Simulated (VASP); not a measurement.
Data:

```yaml
crystal:
  lattice:
    - [0.00000, 2.11283, 2.11283]
    - [2.12345, -0.01062, 2.12345]
    - [2.12345, 2.12345, -0.01062]
  atoms:
    - { symbol: Mg, position: [0.00000, 0.00000, 0.00000] }
    - { symbol: O, position: [0.50000, 0.50000, 0.50000] }
```

Calculation: PBE GGA, VASP's PBE PAW potentials (set 64) (plane waves; VASP). Numerical set-up: 600 eV cut-off, 10×10×10 Γ-centred mesh, Gaussian smearing of 0.050 eV, potentials Mg O.

### Question
Give the stress tensor in GPa (positive for a compressed cell).

### Answer

```
-0.25   0.00   0.00
 0.00  -0.23   1.43
 0.00   1.43  -0.23
```
The pressure is its mean diagonal, -0.24 GPa.

The compound is MgO in the rock salt structure. This cell was strained or had an atom moved on purpose.
